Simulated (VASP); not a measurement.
# Sr8Hf5Zr3O24 in VASP: single point with PBEsol

Aim: the single point of Sr8Hf5Zr3O24 with PBEsol.

All numbers are computed with VASP 6.6.1; they aren't measurements. Logs are shortened: lines on timing, memory, paths and dates and some standing lists are left out, and cuts for length are marked.

### Step 1. The cell of the first run

The typed cell holds 40 atoms: a = 8.153 Å, b = 8.153 Å, c = 8.153 Å, α = 90.00°, β = 90.00°, γ = 90.00°.

### Step 2. Single point, PBEsol

Contents of INCAR:

```
SYSTEM = Sr8Hf5Zr3O24
PREC = Accurate ; ENCUT = 700
EDIFF = 1E-6 ; ISMEAR = -1
SIGMA = 0.05 ; LREAL = Auto
LASPH = .True. ; NELM = 120
ALGO = Normal ; ISIF = 2
LWAVE = .False. ; LCHARG = .False.
GGA = PS ; ISYM = -1
NBANDS = 181 ; GGA_COMPAT = .False.
```

Contents of KPOINTS:

```
explicit points
1
Reciprocal
  0.25000000   0.25000000   0.25000000 1
```

Contents of POSCAR:

```
Sr8Hf5Zr3O24
1.0
    8.1526975757      0.0000000000      0.0000000000
    0.0000000000      8.1526975757      0.0000000000
    0.0000000000      0.0000000000      8.1526975757
Sr Zr Hf O
8 3 5 24
Direct
    0.9991430000      0.9871230000      0.9823040000
    0.9991880000      0.9815240000      0.4879770000
    0.9992250000      0.4815480000      0.9887000000
    0.9992110000      0.4883980000      0.4820050000
    0.5004600000      0.0103200000      0.0179140000
    0.5004930000      0.0171930000      0.5112210000
    0.5005030000      0.5171860000      0.0119510000
    0.5005820000      0.5116070000      0.5176360000
    0.2498470000      0.2493550000      0.2499720000
    0.2498530000      0.2493720000      0.7499630000
    0.2498530000      0.7493650000      0.7499590000
    0.2498520000      0.7493550000      0.2499690000
    0.7498520000      0.2493660000      0.2499640000
    0.7498570000      0.2493720000      0.7499700000
    0.7498470000      0.7493660000      0.2499710000
    0.7498500000      0.7493700000      0.7499730000
    0.2087810000      0.2136310000      0.9998670000
    0.2909800000      0.2850830000      0.5000710000
    0.2888520000      0.7849960000      0.0009410000
    0.2108370000      0.7137130000      0.4989990000
    0.7899290000      0.2157950000      0.9998680000
    0.7098230000      0.2829670000      0.5000770000
    0.7112100000      0.7833440000      0.0001290000
    0.7884770000      0.7153900000      0.4998180000
    0.9989150000      0.2219770000      0.2972250000
    0.9988890000      0.2967680000      0.7211510000
    0.9997100000      0.7943690000      0.2221740000
    0.9988980000      0.7201420000      0.7958390000
    0.5008220000      0.2767450000      0.2027320000
    0.5008440000      0.2019820000      0.7788020000
    0.4999990000      0.7043480000      0.2777690000
    0.5007970000      0.7786070000      0.7040990000
    0.2888040000      0.9986920000      0.2856920000
    0.2089080000      0.9991880000      0.7141090000
    0.2109080000      0.5000170000      0.2142500000
    0.2908130000      0.4995470000      0.7858150000
    0.7114730000      0.9994400000      0.2838110000
    0.7898740000      0.9992280000      0.7162760000
    0.7882640000      0.4992960000      0.2161470000
    0.7098360000      0.4995130000      0.7836710000
```

Potentials or basis: VASP PAW PBE potentials, release 64 (Sr_sv, Zr_sv, Hf_pv, O).

Run with:

```sh
> cat potpaw_PBE.64/Sr_sv/POTCAR potpaw_PBE.64/Zr_sv/POTCAR potpaw_PBE.64/Hf_pv/POTCAR potpaw_PBE.64/O/POTCAR > POTCAR
> mpirun -np 1 vasp_std > vasp.out
```

OUTCAR:

```text
SYSTEM = Sr8Hf5Zr3O24
   PREC = Accurate
   ENCUT = 700
   EDIFF = 1E-6
   ISMEAR = -1
   LREAL = Auto
   LASPH = .True.
   NELM = 120
   ISIF = 2
   GGA = PS
   ISYM = -1

 ion  position               nearest neighbor table
   1  0.999  0.987  0.982-  27 2.51  17 2.52  21 2.53  28 2.65  38 2.76  34 2.78  23 2.88  19 2.88
                            25 3.20  26 3.30  16 3.39  11 3.39  37 3.40  33 3.42  14 3.51  10 3.51
   2  0.999  0.982  0.488-  25 2.50  34 2.52  38 2.53  27 2.65  24 2.77  20 2.78  37 2.88  33 2.88
                            26 3.20  28 3.29  15 3.39  12 3.39  22 3.41  18 3.43  16 3.50  11 3.51
   3  0.999  0.482  0.989-  28 2.50  35 2.53  39 2.53  26 2.65  21 2.76  17 2.77  40 2.90  36 2.90
                            27 3.18  25 3.29  14 3.39  10 3.40  23 3.40  19 3.42  13 3.50   9 3.51
   4  0.999  0.488  0.482-  26 2.50  20 2.52  24 2.53  25 2.64  39 2.77  35 2.78  22 2.90  18 2.90
                            28 3.18  27 3.27  13 3.39   9 3.40  40 3.41  36 3.43  15 3.50  12 3.50
   5  0.500  0.010  0.018-  30 2.50  19 2.52  23 2.53  29 2.64  37 2.77  33 2.78  21 2.90  17 2.90
                            32 3.18  31 3.27  13 3.39   9 3.40  38 3.41  34 3.43  15 3.50  12 3.50
   6  0.500  0.017  0.511-  32 2.50  33 2.53  37 2.53  30 2.65  22 2.76  18 2.77  38 2.90  34 2.90
                            31 3.18  29 3.29  14 3.39  10 3.40  24 3.40  20 3.42  13 3.50   9 3.51
   7  0.501  0.517  0.012-  29 2.50  36 2.52  40 2.53  31 2.65  23 2.77  19 2.78  39 2.88  35 2.88
                            30 3.20  32 3.29  15 3.39  12 3.39  21 3.41  17 3.43  16 3.50  11 3.51
   8  0.501  0.512  0.518-  31 2.51  18 2.52  22 2.53  32 2.66  40 2.76  36 2.78  24 2.88  20 2.88
                            29 3.20  30 3.30  16 3.39  11 3.39  39 3.40  35 3.42  14 3.51  10 3.51
   9  0.250  0.249  0.250-  17 2.09  18 2.09  35 2.09  33 2.09  25 2.09  29 2.09   5 3.40   4 3.40
[... 37 lines left out ...]
  39  0.788  0.499  0.216-  13 2.08  15 2.08   3 2.53   4 2.77   7 2.88   8 3.40
  40  0.710  0.500  0.784-  16 2.08  14 2.08   7 2.53   8 2.76   3 2.90   4 3.41

IMPORTANT INFORMATION: All symmetrisations will be switched off!
NOSYMM: (Re-)initialisation of all symmetry stuff for point group C_1.

----------------------------------------------------------------------------------------

                                     Primitive cell

  volume of cell :     541.8811

  direct lattice vectors                    reciprocal lattice vectors
     8.152697576  0.000000000  0.000000000     0.122658788  0.000000000  0.000000000
     0.000000000  8.152697576  0.000000000     0.000000000  0.122658788  0.000000000
     0.000000000  0.000000000  8.152697576     0.000000000  0.000000000  0.122658788

  length of vectors
     8.152697576  8.152697576  8.152697576     0.122658788  0.122658788  0.122658788

  position of ions in fractional coordinates (direct lattice)
     0.999143000  0.987123000  0.982304000
     0.999188000  0.981524000  0.487977000
     0.999225000  0.481548000  0.988700000
     0.999211000  0.488398000  0.482005000
     0.500460000  0.010320000  0.017914000
     0.500493000  0.017193000  0.511221000
[... 32 lines left out ...]
     0.788264000  0.499296000  0.216147000
     0.709836000  0.499513000  0.783671000

[... 89 lines left out ...]
   IALGO  =     38    algorithm
   IMIX   =      4    mixing-type and parameters
     AMIX     =   0.40;   BMIX     =  1.00
     AMIX_MAG =   1.60;   BMIX_MAG =  1.00
  volume/ion in A,a.u.               =      13.55        91.42
  Fermi-wavevector in a.u.,A,eV,Ry     =   1.359025  2.568185 25.129260  1.846949
  Thomas-Fermi vector in A             =   2.485808
   LORBIT       =      0    0 simple, 1 ext, 2 COOP (PROOUT), +10 PAW based schemes
   GGA     = PS    functional components
   LHFCALC =     F    Hartree Fock is set to
   AEXX    =    0.0000 exact exchange contribution
   IVDW    =     0    specifies the selected vdW correction
   LEPSILON=     F    determine dielectric tensor
   LRPA    =     F    only Hartree local field effects (RPA)
 non-spin polarized calculation
  energy-cutoff  :      700.00
  volume of cell :      541.88
 maximum number of plane-waves:     22793
 NGX is ok and might be reduce to    70
   NGX = 35   NGY = 35   NGZ = 35

 number of electron     310.0000029 magnetization

 Free energy of the ion-electron system (eV)
  ---------------------------------------------------
  ext. energy  EPLUGINS =         0.00000000
  ---------------------------------------------------
  free energy    TOTEN  =      -356.99865695 eV

  energy without entropy =     -356.99865695  energy(sigma->0) =     -356.99865695

 E-fermi :   3.7538     XC(G=0): -11.1016

 val. band max:        2.4855019230   @ k =   0.2500   0.2500   0.2500
 cond. band min:       7.0362302530   @ k =   0.2500   0.2500   0.2500
 fundamental gap:      4.5507283300
 Fermi energy:         3.7538100782

 k-point     1 :       0.2500    0.2500    0.2500
  band No.  band energies     occupation
      1     -44.0603      2.00000
      2     -44.0599      2.00000
      3     -44.0465      2.00000
      4     -29.4886      2.00000
      5     -29.4821      2.00000
      6     -29.4799      2.00000
[... 159 lines left out ...]
    166       8.2694      0.00000
    167       8.3574      0.00000
 [bands above 167 left out]

------------------------ aborting loop because EDIFF is reached ----------------------------------------

  FORCE on cell =-STRESS in cart. coord.  units (eV):
  Direction    XX          YY          ZZ          XY          YZ          ZX
  --------------------------------------------------------------------------------------
  -------------------------------------------------------------------------------------
  Total       -3.6841643     -1.8145742     -1.7947047     -0.7816012      1.5859901     -0.7356330
  in kB      -10.8929517     -5.3651433     -5.3063951     -2.3109567      4.6892896     -2.1750426
  external PRESSURE =      -7.1881634 kB  Pullay stress =       0.0000000 kB

 VOLUME and BASIS-vectors are now :
 -----------------------------------------------------------------------------
  energy-cutoff  :      700.00
  volume of cell :      541.88
      direct lattice vectors                 reciprocal lattice vectors
     8.152697576  0.000000000  0.000000000     0.122658788  0.000000000  0.000000000
     0.000000000  8.152697576  0.000000000     0.000000000  0.122658788  0.000000000
     0.000000000  0.000000000  8.152697576     0.000000000  0.000000000  0.122658788

 POSITION                                       TOTAL-FORCE (eV/Angst)
 -----------------------------------------------------------------------------------
      8.14571      8.04772      8.00843        -0.006962     -0.006185      0.002106
      8.14608      8.00207      3.97833        -0.006027     -0.004380     -0.005331
      8.14638      3.92592      8.06057        -0.008651      0.000231     -0.001370
      8.14627      3.98176      3.92964        -0.007680     -0.001177     -0.004003
      4.08010      0.08414      0.14605         0.007750     -0.001756      0.005133
      4.08037      0.14017      4.16783         0.008448     -0.002385      0.002777
[... 32 lines left out ...]
      6.42648      4.07061      1.76218        -0.059676      0.000030      0.056461
      5.78708      4.07238      6.38903         0.066347     -0.001233     -0.054482
 -----------------------------------------------------------------------------------
    total drift:                               -0.011548      0.024708     -0.000212

  FREE ENERGIE OF THE ION-ELECTRON SYSTEM (eV)
  ---------------------------------------------------
  free  energy   TOTEN  =      -356.9986569493 eV

  energy  without entropy=     -356.9986569492  energy(sigma->0) =     -356.99865695
```

OSZICAR:

```text
N       E                     dE             d eps       ncg     rms          rms(c)
DAV:   1     0.284053299362E+04    0.28405E+04   -0.20155E+05   362   0.214E+03
DAV:   2    -0.151710124223E+03   -0.29922E+04   -0.29134E+04   439   0.491E+02
DAV:   3    -0.396441587520E+03   -0.24473E+03   -0.24354E+03   436   0.128E+02
DAV:   4    -0.408469695318E+03   -0.12028E+02   -0.12013E+02   548   0.248E+01
DAV:   5    -0.409076615992E+03   -0.60692E+00   -0.60676E+00   540   0.429E+00    0.151E+02
DAV:   6    -0.357661002759E+03    0.51416E+02   -0.30410E+02   420   0.391E+01    0.127E+02
DAV:   7    -0.357109643394E+03    0.55136E+00   -0.24548E+01   460   0.124E+01    0.703E+01
DAV:   8    -0.357072056362E+03    0.37587E-01   -0.25607E+00   492   0.436E+00    0.106E+01
DAV:   9    -0.356998519070E+03    0.73537E-01   -0.66298E-01   420   0.203E+00    0.594E+00
DAV:  10    -0.356999086139E+03   -0.56707E-03   -0.10148E-01   492   0.861E-01    0.536E-01
DAV:  11    -0.356998637229E+03    0.44891E-03   -0.10684E-02   444   0.276E-01    0.665E-01
DAV:  12    -0.356998616037E+03    0.21193E-04   -0.25734E-03   476   0.134E-01    0.322E-01
DAV:  13    -0.356998651450E+03   -0.35413E-04   -0.49117E-04   492   0.683E-02    0.346E-02
DAV:  14    -0.356998665435E+03   -0.13985E-04   -0.12277E-04   468   0.285E-02    0.305E-02
DAV:  15    -0.356998658501E+03    0.69340E-05   -0.29556E-05   412   0.133E-02    0.209E-02
DAV:  16    -0.356998657001E+03    0.14996E-05   -0.50790E-06   356   0.600E-03    0.665E-03
DAV:  17    -0.356998656949E+03    0.51838E-07   -0.56261E-07   244   0.230E-03
   1 F= -.35699866E+03 E0= -.35699866E+03  d E =-.790216E-10
```

stdout:

```text
POSCAR found type information on POSCAR SrZrHfO
 POSCAR found :  4 types and      40 ions
 scaLAPACK will be used
 -----------------------------------------------------------------------------
|                                                                             |
|                                                                             |
|     You enforced a specific xc type in the INCAR file but a different       |
|     I HOPE YOU KNOW WHAT YOU ARE DOING!                                     |
|                                                                             |
 -----------------------------------------------------------------------------

 LDA part: xc-table for (Slater+PW92), standard interpolation
 POSCAR, INCAR and KPOINTS ok, starting setup
 FFT: planning ... GRIDC
 FFT: planning ... GRID_SOFT
 FFT: planning ... GRID
 WAVECAR not read
 entering main loop
```

Run time: 4.9 min. Hardware: 1 thread of Intel Xeon Platinum 8488C (Sapphire Rapids), shared host; peak memory 0.75 GiB.

What came out:

```
Free energy            : -356.9987 eV
Pressure               : -0.7 GPa
Largest force          : 0.177 eV/Å
Band gap on the k mesh : 4.55 eV
```

Forces in eV/Å, atoms in the order of the input:
```
Sr  -0.007 -0.006  0.002
Sr  -0.006 -0.004 -0.005
Sr  -0.009  0.000 -0.001
Sr  -0.008 -0.001 -0.004
Sr   0.008 -0.002  0.005
Sr   0.008 -0.002  0.003
Sr   0.006  0.003  0.008
Sr   0.007  0.006 -0.001
Zr   0.001 -0.002  0.000
Zr   0.001 -0.003  0.000
Zr   0.000 -0.002  0.000
Hf  -0.001  0.006 -0.001
Hf   0.000  0.006  0.002
Hf   0.001  0.006 -0.002
Hf   0.001  0.006 -0.003
Hf  -0.001  0.006  0.002
O    0.014  0.011  0.004
O   -0.016 -0.011 -0.004
O   -0.036 -0.034  0.160
O    0.038  0.034 -0.159
O   -0.065  0.052  0.003
O    0.065 -0.056 -0.003
O    0.063 -0.057  0.000
O   -0.059  0.055 -0.001
O   -0.166  0.023 -0.053
O   -0.167 -0.055  0.022
O   -0.005 -0.082  0.039
O   -0.162  0.024 -0.055
O    0.162 -0.025  0.052
O    0.162  0.052 -0.024
O    0.003  0.082 -0.043
O    0.164 -0.025  0.056
O   -0.037 -0.164 -0.034
O    0.016  0.002  0.012
O    0.036  0.162  0.033
O   -0.017 -0.002 -0.011
O    0.061 -0.004 -0.057
O   -0.065  0.000  0.056
O   -0.060  0.000  0.056
O    0.066 -0.001 -0.054
```

Levels at points of the mesh, in eV from the valence-band top:
| k point | band 152 | band 153 | band 154 | band 155 | band 156 | band 157 | band 158 | band 159 |
| --- | --- | --- | --- | --- | --- | --- | --- | --- |
| (0.25, 0.25, 0.25) | -0.11 | -0.01 | 0.00 | 0.00 | 4.55 | 4.68 | 4.68 | 4.86 |

Caveat: the PAW data sets were made with another functional, which shifts forces and pressure a little; spin-orbit coupling is left out, which moves the levels of the heavy elements; a shifted mesh leaves out Γ, where band edges can lie. A k mesh can miss the band edges.
